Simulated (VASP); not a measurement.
A cell of CsI (CsCl type) near equilibrium:

```xyz
2
Lattice="4.6688 0.0000 0.0000 0.0000 4.6688 0.0000 0.0000 0.0000 4.6688" Properties=species:S:1:pos:R:3 pbc="T T T"
Cs     0.0000     0.0000     0.0000
I      2.3344     2.3344     2.3344
```

The numbers are results of PBE GGA, VASP's PBE PAW potentials (set 64) (plane waves; VASP), not measurements.

Unless said otherwise, spin-orbit coupling is left out, though it shifts the bands of the heavy elements here.

```json
[
 {"run": "as it is", "ΔE (meV/atom)": "0.0", "σxx": "0.01", "σyy": "0.01", "σzz": "0.01", "largest shear component, with its sign (GPa)": "0.00", "largest force (eV/Å)": "0.000", "gap (eV)": "3.67"},
 {"run": "after one change", "ΔE (meV/atom)": "0.1", "σxx": "0.01", "σyy": "0.01", "σzz": "0.01", "largest shear component, with its sign (GPa)": "0.00", "largest force (eV/Å)": "0.013", "gap (eV)": "3.67"}
]
```
Stress is in GPa, positive when the cell is compressed; gaps are those on the k-mesh, and 0.00 means metallic.

Name the change that produced these shifts.
A) atom 1 (Cs) moved by 0.025 Å along y
B) uniaxial strain of +4.0 % along y
C) isotropic strain of +2.0 %

A, atom 1 (Cs) moved by 0.025 Å along y

The compound is CsI in the CsCl type structure.
